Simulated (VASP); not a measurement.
All values below come from LDA (Ceperley-Alder, Perdew-Zunger) with spin-orbit coupling, VASP's LDA PAW potentials (set 64) (plane waves; VASP).

Input for VASP

POSCAR:
```
Fe2Ge
1.0
  4.0075079270   0.0000000000   0.0000000000
 -2.0037539636   3.4706032976   0.0000000000
  0.0000000000   0.0000000000   4.8257300885
Fe Ge
4 2
direct
  0.0000000000   0.0000000000   0.0000000000
  0.0000000000   0.0000000000   0.5000000000
  0.6666670000   0.3333330000   0.7500000000
  0.3333330000   0.6666670000   0.2500000000
  0.6666670000   0.3333330000   0.2500000000
  0.3333330000   0.6666670000   0.7500000000
```

### KPOINTS_OPT
```
k-points along high-symmetry lines
5
Line-mode
Reciprocal
  0.000000   0.000000   0.000000 ! GAMMA
  0.500000   0.000000   0.000000 ! M

  0.500000   0.000000   0.000000 ! M
  0.333333   0.333333   0.000000 ! K

  0.333333   0.333333   0.000000 ! K
  0.000000   0.000000   0.000000 ! GAMMA

  0.000000   0.000000   0.000000 ! GAMMA
  0.000000   0.000000   0.500000 ! A

  0.000000   0.000000   0.500000 ! A
  0.500000   0.000000   0.500000 ! L

  0.500000   0.000000   0.500000 ! L
  0.333333   0.333333   0.500000 ! H

  0.333333   0.333333   0.500000 ! H
  0.000000   0.000000   0.500000 ! A

  0.500000   0.000000   0.500000 ! L
  0.500000   0.000000   0.000000 ! M

  0.333333   0.333333   0.500000 ! H
  0.333333   0.333333   0.000000 ! K
```

KPOINTS:
```
Automatic mesh
0
Gamma
  8 8 6
```

**INCAR**
```
SYSTEM = Fe2Ge
PREC = Accurate; ENCUT = 400; LREAL = .False.
LASPH = .True.
EDIFF = 1E-6; NELM = 100; ALGO = Normal
LMAXMIX = 4
ISMEAR = 0; SIGMA = 0.05
GGA_COMPAT = .False.
LSORBIT = .True.
LWAVE = .False.; LCHARG = .False.; LORBIT = 11
```

POTCAR, in this order: Fe Ge_d (LDA.64 set). Program: vasp_ncl. The INCAR's line for the spin-polarised start is left out here.

The resulting files:

File OSZICAR:
```
       N       E                     dE             d eps       ncg     rms          rms(c)
DAV:   1     0.645203471805E+03    0.64520E+03   -0.19248E+04  8520   0.322E+03
DAV:   2     0.956923087230E+02   -0.54951E+03   -0.52498E+03  7488   0.804E+02
DAV:   3    -0.405006427133E+02   -0.13619E+03   -0.12432E+03  7488   0.274E+02
DAV:   4    -0.530022182057E+02   -0.12502E+02   -0.12127E+02  8980   0.961E+01
DAV:   5    -0.533781084293E+02   -0.37589E+00   -0.37391E+00  9238   0.190E+01    0.257E+01
DAV:   6    -0.662851026042E+02   -0.12907E+02   -0.84545E+01  9746   0.119E+02    0.572E+01
DAV:   7    -0.522318857260E+02    0.14053E+02   -0.45546E+01  9340   0.114E+02    0.244E+01
DAV:   8    -0.481554012195E+02    0.40765E+01   -0.17525E+01  9914   0.660E+01    0.875E+00
DAV:   9    -0.482229960295E+02   -0.67595E-01   -0.53366E+00  9142   0.262E+01    0.526E+00
DAV:  10    -0.481160667317E+02    0.10693E+00   -0.43999E-01  8670   0.102E+01    0.203E+00
DAV:  11    -0.481241989423E+02   -0.81322E-02   -0.65415E-02  9822   0.223E+00    0.132E+00
DAV:  12    -0.481405199964E+02   -0.16321E-01   -0.73504E-02 10604   0.195E+00    0.113E+00
DAV:  13    -0.481465928385E+02   -0.60728E-02   -0.27847E-02 10270   0.116E+00    0.984E-01
DAV:  14    -0.481518027318E+02   -0.52099E-02   -0.76921E-03 10388   0.740E-01    0.789E-01
DAV:  15    -0.481559914326E+02   -0.41887E-02   -0.65559E-02 11164   0.210E+00    0.446E-01
DAV:  16    -0.481560089732E+02   -0.17541E-04   -0.20465E-02 10478   0.125E+00    0.395E-01
DAV:  17    -0.481570056151E+02   -0.99664E-03   -0.58111E-03  9876   0.694E-01    0.954E-02
DAV:  18    -0.481570015443E+02    0.40708E-05   -0.27111E-04  8354   0.149E-01    0.361E-02
DAV:  19    -0.481569998882E+02    0.16561E-05   -0.24603E-05  8390   0.467E-02    0.178E-02
DAV:  20    -0.481569986517E+02    0.12366E-05   -0.82328E-06  8370   0.308E-02    0.185E-02
DAV:  21    -0.481570000299E+02   -0.13783E-05   -0.42384E-06  6900   0.251E-02    0.942E-03
DAV:  22    -0.481569999502E+02    0.79674E-07   -0.33002E-06  7702   0.179E-02
   1 F= -.48157000E+02 E0= -.48154148E+02  d E =-.570461E-02  mag=    -0.0000     0.0000     5.9214
       N       E                     dE             ncg
```

OUTCAR:
```
------------------------ aborting loop because EDIFF is reached ----------------------------------------
  FORCE on cell =-STRESS in cart. coord.  units (eV):
  Direction    XX          YY          ZZ          XY          YZ          ZX
  --------------------------------------------------------------------------------------
  Total        0.0038281      0.0038281     -0.0574866     -0.0000005     -0.0000000     -0.0000000
  in kB        0.0913791      0.0913791     -1.3722542     -0.0000128     -0.0000000     -0.0000000
  external PRESSURE =      -0.3964987 kB  Pullay stress =       0.0000000 kB
  volume of cell :       67.12
      direct lattice vectors                 reciprocal lattice vectors
     4.007507927  0.000000000  0.000000000     0.249531634  0.144067171  0.000000000
    -2.003753964  3.470603298  0.000000000     0.000000000  0.288134343  0.000000000
     0.000000000  0.000000000  4.825730089     0.000000000  0.000000000  0.207222530
 POSITION                                       TOTAL-FORCE (eV/Angst)
 -----------------------------------------------------------------------------------
      0.00000      0.00000      0.00000         0.000000      0.000000      0.000000
      0.00000      0.00000      2.41287         0.000000      0.000000      0.000000
      2.00376      1.15687      3.61930         0.000000      0.000000      0.000000
     -0.00000      2.31374      1.20643        -0.000000     -0.000000      0.000000
      2.00376      1.15687      1.20643         0.000000      0.000000      0.000000
     -0.00000      2.31374      3.61930        -0.000000     -0.000000      0.000000
 -----------------------------------------------------------------------------------
    total drift:                                0.000199      0.000100      0.000141
  FREE ENERGIE OF THE ION-ELECTRON SYSTEM (eV)
  ---------------------------------------------------
  free  energy   TOTEN  =       -48.1569999502 eV

  energy  without entropy=      -48.1512953397  energy(sigma->0) =      -48.15414764

 total charge

# of ion       s       p       d       tot
------------------------------------------
    1        0.427   0.549   6.370   7.345
    2        0.427   0.549   6.370   7.345
    3        0.448   0.560   6.623   7.630
    4        0.448   0.560   6.623   7.630
    5        1.107   1.404  10.152  12.663
    6        1.107   1.404  10.152  12.663
--------------------------------------------------
tot          3.962   5.025  46.289  55.276

 magnetization (x)

# of ion       s       p       d       tot
------------------------------------------
    1        0.000  -0.000   0.000   0.000
    2        0.000   0.000  -0.000  -0.000
    3        0.000   0.000   0.000   0.000
    4        0.000   0.000  -0.000  -0.000
    5        0.000  -0.000  -0.000  -0.000
    6       -0.000  -0.000  -0.000  -0.000
--------------------------------------------------
tot         -0.000  -0.000  -0.000  -0.000

 magnetization (y)

# of ion       s       p       d       tot
------------------------------------------
    1        0.000   0.000  -0.000  -0.000
    2        0.000   0.000   0.000   0.000
    3        0.000   0.000   0.000   0.000
    4       -0.000   0.000   0.000   0.000
    5        0.000  -0.000   0.000  -0.000
    6        0.000   0.000  -0.000   0.000
--------------------------------------------------
tot          0.000   0.000  -0.000  -0.000

 magnetization (z)

# of ion       s       p       d       tot
------------------------------------------
    1        0.000   0.010   1.999   2.009
    2        0.000   0.010   1.999   2.009
    3        0.003   0.000   0.957   0.960
    4        0.003   0.000   0.957   0.960
    5       -0.000  -0.053   0.009  -0.044
    6       -0.000  -0.053   0.009  -0.044
--------------------------------------------------
tot          0.006  -0.086   5.931   5.851

 Ion:    1  E_soc:     -0.0120907

 Ion:    2  E_soc:     -0.0120907

 Ion:    3  E_soc:     -0.0141519

 Ion:    4  E_soc:     -0.0141519

 Ion:    5  E_soc:     -0.0189931

 Ion:    6  E_soc:     -0.0189931
```
(Selected blocks of OUTCAR.)

The run has a spin-polarised start.

The structure comes from a computed database's Fe2Ge entry (P6_3/mmc); how it stands against other phases isn't given here. It was relaxed first, which changed the volume by -9 %.
